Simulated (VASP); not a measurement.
# BiPd3 (Pm-3m) in VASP: notebook

Runs on BiPd3. Level: PBEsol. Tasks: relaxation of cell and atoms, single point.

All numbers are computed with VASP 6.6.1; they aren't measurements. Logs are shortened: lines on timing, memory, paths and dates and some standing lists are left out, and cuts for length are marked.

### Step 1. The cell of the first run

Symmetry: Pm-3m, No. 221, cubic system. Conventional cell: a = 5.092 Å, b = 5.092 Å, c = 5.092 Å, α = 90.00°, β = 90.00°, γ = 90.00°. Bi (site symmetry m-3m) has 6 Pd at 2.55 Å within 3.4 Å. Within 3.4 Å of Pd (site symmetry 4/mmm) lie 2 Bi at 2.55 Å.

### Step 2. Relaxation of cell and atoms, PBEsol

INCAR

```
SYSTEM = BiPd3
PREC = Accurate
ENCUT = 500
EDIFF = 1E-7
ISMEAR = -1
SIGMA = 0.1
LREAL = .False.
LASPH = .True.
NELM = 120
ALGO = Normal
ISIF = 3
LWAVE = .False.
LCHARG = .False.
GGA = PS
IBRION = 2
NSW = 80
EDIFFG = -0.03
GGA_COMPAT = .False.
NELMIN = 4
```

KPOINTS

```
Automatic mesh
0
Gamma
  5 5 5
  0 0 0
```

POSCAR

```
BiPd3
1.0
    5.0915541328      0.0000000000      0.0000000000
    0.0000000000      5.0915541328      0.0000000000
    0.0000000000      0.0000000000      5.0915541328
Bi Pd
1 3
Direct
    0.0000000000      0.0000000000      0.0000000000
    0.5000000000      0.0000000000      0.0000000000
    0.0000000000      0.0000000000      0.5000000000
    0.0000000000      0.5000000000      0.0000000000
```

Potentials or basis: VASP PAW PBE potentials, release 64 (Bi_d, Pd).

Run with:

```sh
$ cat potpaw_PBE.64/Bi_d/POTCAR potpaw_PBE.64/Pd/POTCAR > POTCAR
$ mpirun -np 1 vasp_std > vasp.out
```

OUTCAR:

```text
SYSTEM = BiPd3
   PREC = Accurate
   ENCUT = 500
   EDIFF = 1E-7
   ISMEAR = -1
   LREAL = .False.
   LASPH = .True.
   NELM = 120
   ISIF = 3
   GGA = PS
   IBRION = 2
   NSW = 80
   EDIFFG = -0.03
   NELMIN = 4

 ion  position               nearest neighbor table
   1  0.000  0.000  0.000-   2 2.55   3 2.55   4 2.55   3 2.55   4 2.55   2 2.55
   2  0.500  0.000  0.000-   1 2.55   1 2.55
   3  0.000  0.000  0.500-   1 2.55   1 2.55
   4  0.000  0.500  0.000-   1 2.55   1 2.55

  LATTYP: Found a simple cubic cell.
 ALAT       =     5.0915541328

  Lattice vectors:

 A1 = (   5.0915541328,   0.0000000000,   0.0000000000)
 A2 = (   0.0000000000,   5.0915541328,   0.0000000000)
 A3 = (   0.0000000000,   0.0000000000,   5.0915541328)

Analysis of symmetry for initial positions (statically):
=====================================================================
 Subroutine PRICEL returns:
 Original cell was already a primitive cell.

 Routine SETGRP: Setting up the symmetry group for a
 simple cubic supercell.

 Subroutine GETGRP returns: Found 48 space group operations
 (whereof 48 operations were pure point group operations)
 out of a pool of 48 trial point group operations.

The static configuration has the point symmetry O_h .

Analysis of symmetry for dynamics (positions and initial velocities):
=====================================================================
 Subroutine PRICEL returns:
 Original cell was already a primitive cell.

 Routine SETGRP: Setting up the symmetry group for a
 simple cubic supercell.

 Subroutine GETGRP returns: Found 48 space group operations
 (whereof 48 operations were pure point group operations)
 out of a pool of 48 trial point group operations.

The dynamic configuration has the point symmetry O_h .

 Subroutine INISYM returns: Found 48 space group operations
 (whereof 48 operations are pure point group operations),
 and found     1 'primitive' translations

----------------------------------------------------------------------------------------

                                     Primitive cell

  volume of cell :     131.9931

  direct lattice vectors                    reciprocal lattice vectors
     5.091554133  0.000000000  0.000000000     0.196403686  0.000000000  0.000000000
     0.000000000  5.091554133  0.000000000     0.000000000  0.196403686  0.000000000
     0.000000000  0.000000000  5.091554133     0.000000000  0.000000000  0.196403686

  length of vectors
     5.091554133  5.091554133  5.091554133     0.196403686  0.196403686  0.196403686

  position of ions in fractional coordinates (direct lattice)
     0.000000000  0.000000000  0.000000000
     0.500000000  0.000000000  0.000000000
     0.000000000  0.000000000  0.500000000
     0.000000000  0.500000000  0.000000000

  ion indices of the primitive-cell ions
   primitive index   ion index
                 1           1
                 2           2
                 3           3
                 4           4

----------------------------------------------------------------------------------------

 KPOINTS: Automatic mesh

Automatic generation of k-mesh.
 Grid dimensions read from file:
 generate k-points for:    5    5    5

 Generating k-lattice:

  Cartesian coordinates                     Fractional coordinates (reciprocal lattice)
     0.039280737  0.000000000  0.000000000     0.200000000  0.000000000  0.000000000
[... 45 lines left out ...]
   LREAL  =      F    real-space projection
   EDIFFG = -.3E-01   stopping-criterion for IOM
   NSW    =     80    number of steps for IOM
   IBRION =      2    ionic relax: 0-MD 1-quasi-New 2-CG
   NFREE  =      1    steps in history (QN), initial steepest desc. (CG)
   ISIF   =      3    stress and relaxation
   ISYM   =      2    0-nonsym 1-usesym 2-fastsym
   POTIM  = 0.5000    time-step for ionic-motion
   TEBEG  =    0.0;   TEEND  =   0.0 temperature during run
   PSTRESS=    0.0 pullay stress
   NELECT =      45.0000    total number of electrons
   NUPDOWN=      -1.0000    fix difference up-down
   EMIN   =  10.00;   EMAX   =-10.00  energy-range for DOS
   EFERMI =   0.00;   METHOD = LEGACY
   ISMEAR =    -1;   SIGMA  =   0.10  broadening in eV -4-tet -1-fermi 0-gaus
   EFERMI_NEDOS =   21; number of points for ismear=-14 and -15
   IALGO  =     38    algorithm
   IMIX   =      4    mixing-type and parameters
     AMIX     =   0.40;   BMIX     =  1.00
     AMIX_MAG =   1.60;   BMIX_MAG =  1.00
  volume/ion in A,a.u.               =      33.00       222.68
  Fermi-wavevector in a.u.,A,eV,Ry     =   1.143656  2.161196 17.795718  1.307948
  Thomas-Fermi vector in A             =   2.280350
   LORBIT       =      0    0 simple, 1 ext, 2 COOP (PROOUT), +10 PAW based schemes
   GGA     = PS    functional components
   LHFCALC =     F    Hartree Fock is set to
   AEXX    =    0.0000 exact exchange contribution
   IVDW    =     0    specifies the selected vdW correction
   LEPSILON=     F    determine dielectric tensor
   LRPA    =     F    only Hartree local field effects (RPA)
 conjugate gradient relaxation of ions
 non-spin polarized calculation
  energy-cutoff  :      500.00
  volume of cell :      131.99
 maximum number of plane-waves:      3407
 NGX is ok and might be reduce to    40
   NGX = 19   NGY = 19   NGZ = 19

--------------------------------------- Ionic step        1  -------------------------------------------

 number of electron      44.9999994 magnetization

 Free energy of the ion-electron system (eV)
  ---------------------------------------------------
  ext. energy  EPLUGINS =         0.00000000
  ---------------------------------------------------
  free energy    TOTEN  =       -17.45374599 eV

  energy without entropy =      -17.30271815  energy(sigma->0) =      -17.37823207

------------------------ aborting loop because EDIFF is reached ----------------------------------------

  FORCE on cell =-STRESS in cart. coord.  units (eV):
  Direction    XX          YY          ZZ          XY          YZ          ZX
  --------------------------------------------------------------------------------------
  -------------------------------------------------------------------------------------
  Total        0.1415129      0.1415129      0.1415129      0.0000000     -0.0000000      0.0000000
  in kB        1.7177324      1.7177324      1.7177324      0.0000000     -0.0000000      0.0000000
  external PRESSURE =       1.7177324 kB  Pullay stress =       0.0000000 kB

 VOLUME and BASIS-vectors are now :
 -----------------------------------------------------------------------------
  energy-cutoff  :      500.00
  volume of cell :      131.99
      direct lattice vectors                 reciprocal lattice vectors
     5.091554133  0.000000000  0.000000000     0.196403686  0.000000000  0.000000000
     0.000000000  5.091554133  0.000000000     0.000000000  0.196403686  0.000000000
     0.000000000  0.000000000  5.091554133     0.000000000  0.000000000  0.196403686

 POSITION                                       TOTAL-FORCE (eV/Angst)
 -----------------------------------------------------------------------------------
      0.00000      0.00000      0.00000         0.000000      0.000000      0.000000
      2.54578      0.00000      0.00000         0.000000      0.000000      0.000000
      0.00000      0.00000      2.54578         0.000000      0.000000      0.000000
      0.00000      2.54578      0.00000         0.000000      0.000000      0.000000
 -----------------------------------------------------------------------------------
    total drift:                               -0.000000     -0.000000     -0.000000

  FREE ENERGIE OF THE ION-ELECTRON SYSTEM (eV)
  ---------------------------------------------------
  free  energy   TOTEN  =       -17.4537459903 eV

  energy  without entropy=      -17.3027181506  energy(sigma->0) =      -17.37823207

--------------------------------------- Ionic step        2  -------------------------------------------

 number of electron      44.9999994 magnetization

 Free energy of the ion-electron system (eV)
  ---------------------------------------------------
  ext. energy  EPLUGINS =         0.00000000
  ---------------------------------------------------
  free energy    TOTEN  =       -17.45393297 eV

  energy without entropy =      -17.30224331  energy(sigma->0) =      -17.37808814

 E-fermi :   2.3434     XC(G=0):  -8.6302

 val. band max:        2.3318433667   @ k =   0.2000   0.2000   0.0000
 cond. band min:       2.3509600019   @ k =   0.4000   0.2000   0.0000
 fundamental gap:      0.0191166352
 Fermi energy:         2.3434068120

 k-point     1 :       0.0000    0.0000    0.0000
  band No.  band energies     occupation
      1     -20.2151      2.00000
      2     -20.2151      2.00000
      3     -20.0246      2.00000
      4     -20.0246      2.00000
      5     -20.0246      2.00000
      6      -9.5887      2.00000
[... 289 lines left out ...]
     26       5.2681      0.00000
     27       5.4123      0.00000

------------------------ aborting loop because EDIFF is reached ----------------------------------------

  FORCE on cell =-STRESS in cart. coord.  units (eV):
  Direction    XX          YY          ZZ          XY          YZ          ZX
  --------------------------------------------------------------------------------------
  -------------------------------------------------------------------------------------
  Total       -0.0670184     -0.0670184     -0.0670184      0.0000000     -0.0000000      0.0000000
  in kB       -0.8093419     -0.8093419     -0.8093419      0.0000000     -0.0000000      0.0000000
  external PRESSURE =      -0.8093419 kB  Pullay stress =       0.0000000 kB

 VOLUME and BASIS-vectors are now :
 -----------------------------------------------------------------------------
  energy-cutoff  :      500.00
  volume of cell :      132.67
      direct lattice vectors                 reciprocal lattice vectors
     5.100244089  0.000000000  0.000000000     0.196069047 -0.000000000  0.000000000
     0.000000000  5.100244089  0.000000000    -0.000000000  0.196069047  0.000000000
    -0.000000000 -0.000000000  5.100244089    -0.000000000 -0.000000000  0.196069047

 POSITION                                       TOTAL-FORCE (eV/Angst)
 -----------------------------------------------------------------------------------
      0.00000      0.00000      0.00000        -0.000000     -0.000000      0.000000
      2.55012      0.00000      0.00000        -0.000000     -0.000000      0.000000
     -0.00000     -0.00000      2.55012        -0.000000     -0.000000      0.000000
      0.00000      2.55012      0.00000         0.000000      0.000000      0.000000
 -----------------------------------------------------------------------------------
    total drift:                               -0.000000     -0.000000     -0.000000

  FREE ENERGIE OF THE ION-ELECTRON SYSTEM (eV)
  ---------------------------------------------------
  free  energy   TOTEN  =       -17.4539329654 eV

  energy  without entropy=      -17.3022433116  energy(sigma->0) =      -17.37808814

 reached required accuracy - stopping structural energy minimisation
```

It took 59 s on 1 thread of Intel Xeon (Emerald Rapids), shared host; peak memory 0.26 GiB.

Results:

```yaml
Free_energy: -17.4539 eV
Relaxed_volume: 33.17 Å³/atom
Relaxed_cell: a = 5.100 Å, b = 5.100 Å, c = 5.100 Å, α = 90.00°, β = 90.00°, γ = 90.00°
Space_group_after_relaxing_to_0.1_Å: Pm-3m (No. 221)
Energy_gained_by_relaxing: 0.0 meV/atom
Ionic_steps: 2
Pressure_after_relaxing: -0.1 GPa
Band_gap_on_the_k_mesh: zero (an odd number of electrons rules out a gap without spin polarisation)
```

Step by step:
```tsv
step	energy change (eV)	largest force (eV/Å)	pressure (GPa)	volume (Å³)
1	0.0000	0.0000	0.17	131.99
2	-0.0002	0.0000	-0.08	132.67
```

Final structure:
```
CELL_PARAMETERS angstrom
5.10024 0.00000 0.00000
0.00000 5.10024 0.00000
0.00000 0.00000 5.10024
ATOMIC_POSITIONS crystal
Bi 0.00000 0.00000 0.00000
Pd 0.50000 0.00000 0.00000
Pd 0.00000 0.00000 0.50000
Pd 0.00000 0.50000 0.00000
```

Levels at points of the mesh, in eV from the Fermi level:
```csv
k point,band 20,band 21,band 22,band 23,band 24,band 25
"(0.00, 0.00, 0.00)",-1.20,-1.04,-1.04,-1.04,-0.64,2.76
```

Caveat: the PAW data sets were made with another functional, which shifts forces and pressure a little; spin-orbit coupling is left out, which moves the levels of the heavy elements.

### Step 3. Single point, PBEsol

This run uses another cell than the first one, of 16.83 Å³/atom.

INCAR

```
SYSTEM = BiPd3
PREC = Accurate
ENCUT = 500
EDIFF = 1E-6
ISMEAR = -1
SIGMA = 0.1
LREAL = .FALSE.
LASPH = .TRUE.
NELM = 120
ALGO = Normal
ISIF = 2
LWAVE = .FALSE.
LCHARG = .FALSE.
GGA = PS
NBANDS = 30
GGA_COMPAT = .FALSE.
```

KPOINTS

```
Automatic mesh
0
G
  6 6 6
  0 0 0
```

POSCAR

```
BiPd3
1.0
    4.0677781323      0.0000000000      0.0000000000
    0.0000000000      4.0677781323      0.0000000000
    0.0000000000      0.0000000000      4.0677781323
Bi Pd
1 3
Direct
    0.0000000000      0.0000000000      0.0000000000
    0.0000000000      0.5000000000      0.5000000000
    0.5000000000      0.0000000000      0.5000000000
    0.5000000000      0.5000000000      0.0000000000
```

Potentials or basis: VASP PAW PBE potentials, release 64 (Bi_d, Pd).

Run with:

```sh
$ cat potpaw_PBE.64/Bi_d/POTCAR potpaw_PBE.64/Pd/POTCAR > POTCAR
$ mpirun -np 1 vasp_std > vasp.out
```

OUTCAR:

```text
SYSTEM = BiPd3
   PREC = Accurate
   ENCUT = 500
   EDIFF = 1E-6
   ISMEAR = -1
   LREAL = .FALSE.
   LASPH = .TRUE.
   NELM = 120
   ISIF = 2
   GGA = PS

 ion  position               nearest neighbor table
   1  0.000  0.000  0.000-   2 2.88   3 2.88   4 2.88   2 2.88   3 2.88   2 2.88   4 2.88   2 2.88
                             3 2.88   4 2.88   3 2.88   4 2.88
   2  0.000  0.500  0.500-   1 2.88   3 2.88   4 2.88   1 2.88   4 2.88   1 2.88   3 2.88   1 2.88
                             3 2.88   4 2.88   4 2.88   3 2.88
[... 857 lines left out ...]
  Direction    XX          YY          ZZ          XY          YZ          ZX
  --------------------------------------------------------------------------------------
  -------------------------------------------------------------------------------------
  Total        0.0681524      0.0681524      0.0681524      0.0000000     -0.0000000     -0.0000000
  in kB        1.6222570      1.6222570      1.6222570      0.0000000     -0.0000000     -0.0000000
  external PRESSURE =       1.6222570 kB  Pullay stress =       0.0000000 kB

 VOLUME and BASIS-vectors are now :
 -----------------------------------------------------------------------------
  energy-cutoff  :      500.00
  volume of cell :       67.31
      direct lattice vectors                 reciprocal lattice vectors
     4.067778132  0.000000000  0.000000000     0.245834450  0.000000000  0.000000000
     0.000000000  4.067778132  0.000000000     0.000000000  0.245834450  0.000000000
     0.000000000  0.000000000  4.067778132     0.000000000  0.000000000  0.245834450

 POSITION                                       TOTAL-FORCE (eV/Angst)
 -----------------------------------------------------------------------------------
      0.00000      0.00000      0.00000         0.000000      0.000000      0.000000
      0.00000      2.03389      2.03389         0.000000      0.000000      0.000000
      2.03389      0.00000      2.03389         0.000000      0.000000      0.000000
      2.03389      2.03389      0.00000         0.000000      0.000000      0.000000
 -----------------------------------------------------------------------------------
    total drift:                                0.000000      0.000000     -0.000000

  FREE ENERGIE OF THE ION-ELECTRON SYSTEM (eV)
  ---------------------------------------------------
  free  energy   TOTEN  =       -23.1766155499 eV

  energy  without entropy=      -23.0872406229  energy(sigma->0) =      -23.13192809
```

stdout:

```text
POSCAR found type information on POSCAR BiPd
 POSCAR found :  2 types and       4 ions
 scaLAPACK will be used
 -----------------------------------------------------------------------------
|                                                                             |
|                                                                             |
|     You enforced a specific xc type in the INCAR file but a different       |
|     I HOPE YOU KNOW WHAT YOU ARE DOING!                                     |
|                                                                             |
 -----------------------------------------------------------------------------

 LDA part: xc-table for (Slater+PW92), standard interpolation
 POSCAR, INCAR and KPOINTS ok, starting setup
 FFT: planning ... GRIDC
 FFT: planning ... GRID_SOFT
 FFT: planning ... GRID
 WAVECAR not read
 entering main loop
```

It took 65 s on 1 thread of Intel Xeon 8481C, shared host; peak memory 0.18 GiB.

What came out:

| Quantity | Value |
| --- | --- |
| Free energy | -23.1766 eV |
| Pressure | 0.2 GPa |
| Band gap on the k mesh | zero (an odd number of electrons rules out a gap without spin polarisation) |

Levels at points of the mesh, in eV from the Fermi level:
```
           k point  band 20  band 21  band 22  band 23  band 24  band 25
(0.00, 0.00, 0.00)    -1.39    -0.94    -0.50    -0.50    -0.50     0.59
(0.50, 0.00, 0.00)    -2.10    -1.34    -0.49     1.47     2.46     2.46
(0.50, 0.50, 0.00)    -1.99    -1.80    -1.57     0.20     0.20     4.05
(0.50, 0.50, 0.50)    -2.09    -1.43    -0.82    -0.82    -0.82     0.12
```

Caveat: the PAW data sets were made with another functional, which shifts forces and pressure a little; spin-orbit coupling is left out, which moves the levels of the heavy elements.

[end of part 1 of 2]

The gap in the log of VASP goes by the Fermi energy; the results here count the filled bands.